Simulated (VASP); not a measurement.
A convergence study with VASP on Ta (space group Im-3m): a few settings are varied, all else stays as given below, so the limit is that of these other settings.

```yaml
crystal:
  lattice:
    - [-1.65825, 1.65825, 1.65825]
    - [1.65825, -1.65825, 1.65825]
    - [1.65825, 1.65825, -1.65825]
  atoms:
    - { symbol: Ta, position: [0.00000, 0.00000, 0.00000] }
```

Computed with PBE GGA, VASP's PBE PAW potentials (set 64) (plane waves; VASP 6.6.1). The last row used: 300 eV cut-off, 14×14×14 Γ-centred mesh, Gaussian smearing of 0.10 eV, potentials Ta_pv.

```tsv
setting	pressure (GPa)	irreducible k-points
EDIFF = 1E-01	-0.10	104
EDIFF = 1E-02	-0.11	104
EDIFF = 1E-03	-0.33	104
EDIFF = 1E-04	-0.32	104
EDIFF = 1E-05	-0.02	104
EDIFF = 1E-06	?	104
EDIFF = 1E-07	-0.06	104
EDIFF = 1E-08	-0.06	104
EDIFF = 1E-10	-0.06	104
```

Question: Fill in the missing entry.

Answer: 
- EDIFF = 1E-06, pressure (GPa): -0.05

Left out are rungs that failed or repeat a setting and relaxations that didn't move; long series are thinned to 24 rows.

The structure is a typed Ta crystal (space group no. 229). The cell was not relaxed at this level.
